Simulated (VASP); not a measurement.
Calculation: PW91 GGA, VASP's PBE PAW potentials (set 64) (plane waves; VASP 6.6.1).

VASP ran on this input.

### POSCAR
```
AlB2
1
    1.5180492354    -2.6293379359     0.0000000000
    1.5180492354     2.6293379359     0.0000000000
    0.0000000000     0.0000000000     3.3308826584
Al B
1 2
Direct
  1.0000000000   0.0000000000   0.0000000000
  0.3333330000   0.6666670000   0.5000000000
  0.6666670000   0.3333330000   0.5000000000
```

### INCAR
```
! general
SYSTEM=AlB2
PREC  =Accurate
ENCUT =520   ! plane-wave cut-off (eV)
LREAL =.FALSE.   ! projection in real space or not
LASPH =.TRUE.   ! aspherical one-centre terms

! electronic loop
EDIFF =1E-7   ! SCF stop (eV)
NELM  =100   ! most electronic steps
ALGO  =Normal

! smearing
ISMEAR=1   ! Methfessel-Paxton
SIGMA =0.1

! functional
GGA   =91   ! PW91

! ions
IBRION=2   ! conjugate gradients
NSW   =30   ! most ionic steps
ISIF  =4   ! ions and shape, fixed volume
EDIFFG=-0.01   ! ionic stop

! output
LWAVE =.FALSE.
LCHARG=.FALSE.
```

File KPOINTS:
```
Automatic mesh
0
gamma
12 12 9
```

POTCAR, in this order: Al B (PBE.64 set). Program: vasp_std.

Task: Estimate the energy per atom (σ→0), band gap (on the k-mesh).

Result: 
The energy per atom (σ→0) is -5.725 eV/atom. The band gap (on the k-mesh) is none (metal, semimetal or under 0.01 eV).

### OSZICAR
```
...
       N       E                     dE             d eps       ncg     rms          rms(c)
DAV:   1    -0.171768970240E+02   -0.12737E-02   -0.19207E-02  2224   0.122E+00    0.986E-02
DAV:   2    -0.171765033330E+02    0.39369E-03   -0.10494E-03  2000   0.221E-01    0.507E-02
DAV:   3    -0.171764432871E+02    0.60046E-04   -0.32020E-04  1984   0.109E-01    0.177E-02
DAV:   4    -0.171764417831E+02    0.15040E-05   -0.11678E-05  1840   0.279E-02    0.481E-03
DAV:   5    -0.171764417618E+02    0.21260E-07   -0.11274E-06  1888   0.684E-03    0.154E-03
DAV:   6    -0.171764417159E+02    0.45886E-07   -0.10426E-07  1360   0.234E-03
   2 F= -.17176442E+02 E0= -.17176240E+02  d E =-.818386E-03
```

The compound is AlB2 in the AlB2 type structure. This cell is one point of a volume scan, at 1.03 of the reference volume. Symmetry was kept, so distortions that lower it aren't found. The electron count is odd and the run is not spin-polarised, which forces a metal.
